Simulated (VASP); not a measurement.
Here is a VASP 6.6.1 calculation.

INCAR

```
SYSTEM = Si8I
  PREC = Accurate
  ENCUT = 520
  EDIFF = 1E-6
  ISMEAR = 0
  SIGMA = 0.03
  LREAL = .False.
  LASPH = .True.
  NELM = 100
  ALGO = Normal
  ISIF = 2
  LWAVE = .False.
  LCHARG = .True.
  LDIPOL = .True.
  IDIPOL = 3
  DIPOL = 0.5 0.5 0.500
  GGA = PE
  LVHAR = .True.
  LVACPOTAV = .True.
  KPAR = 4
```

Contents of KPOINTS:

```
Automatic mesh
0
Gamma
  8 8 1
  0 0 0
```

The input POSCAR:

```
Si8I                                    
1.0
    3.8668983000      0.0000000000      0.0000000000
   -1.9334491000      3.3488322000      0.0000000000
    0.0000000000      0.0000000000     41.8104973200
  Si              I             
    16     2
Direct
     1.0000000000000000    0.0000000000000000    0.2265466328322522
     0.6666669999999968    0.3333330000000032    0.2449509766520030
     0.6666669999999968    0.3333330000000032    0.3016523562423142
     0.3333330000000032    0.6666669999999968    0.3205779459983978
     0.3333330000000032    0.6666669999999968    0.3772524929031080
     0.0000000000000000    0.0000000000000000    0.3961555992490666
     1.0000000000000000    1.0000000000000000    0.4528015310652743
     0.6666669999999968    0.3333330000000032    0.4716772920695377
     0.6666669999999968    0.3333330000000032    0.5283203079304627
     0.3333330000000032    0.6666669999999968    0.5471960589347251
     0.3333330000000032    0.6666669999999968    0.6038444007509332
     0.0000000000000000    0.0000000000000000    0.6227475070968921
     0.0000000000000000    0.0000000000000000    0.6794220540016020
     0.6666669999999968    0.3333330000000032    0.6983476437576858
     0.6666669999999968    0.3333330000000032    0.7550490233479971
     0.3333330000000032    0.6666669999999968    0.7734533671677478
     0.3333330000000032    0.6666669999999968    0.8324017290917615
     1.0000000000000000    1.0000000000000000    0.1675982709082384
```

Potentials or basis: VASP PAW PBE potentials, release 64 (Si, I).

Run with:

```console
$ cat potpaw_PBE.64/Si/POTCAR potpaw_PBE.64/I/POTCAR > POTCAR
$ mpirun -np 4 vasp_std > vasp.out
```

Task: Estimate the ionisation potential of the upper face.

Result: 4.52 eV.

Task: Predict the band gap on the k mesh.

Result: 0.33 eV, indirect (least direct gap 1.06 eV).

Task: Estimate the largest force.

Result: 0.009 eV/Å.

Forces in eV/Å, atoms in the order of the input:
```
Si   0.000  0.000  0.000
Si   0.000  0.000  0.002
Si   0.000  0.000  0.005
Si   0.000  0.000  0.004
Si   0.000  0.000 -0.003
Si   0.000  0.000 -0.009
Si   0.000  0.000 -0.003
Si   0.000  0.000  0.000
Si   0.000  0.000  0.000
Si   0.000  0.000  0.003
Si   0.000  0.000  0.009
Si   0.000  0.000  0.003
Si   0.000  0.000 -0.004
Si   0.000  0.000 -0.005
Si   0.000  0.000 -0.002
Si   0.000  0.000  0.000
I    0.000  0.000 -0.007
I    0.000  0.000  0.007
```

Caveat: spin-orbit coupling is left out, which moves the levels of the heavy elements. As with any semilocal functional, this PBE gap is likely too small.

Timing: the VASP run behind this took 1.8 min of wall time on 4 MPI ranks of AMD EPYC 9R45 (Zen 5). The host was shared with other jobs.
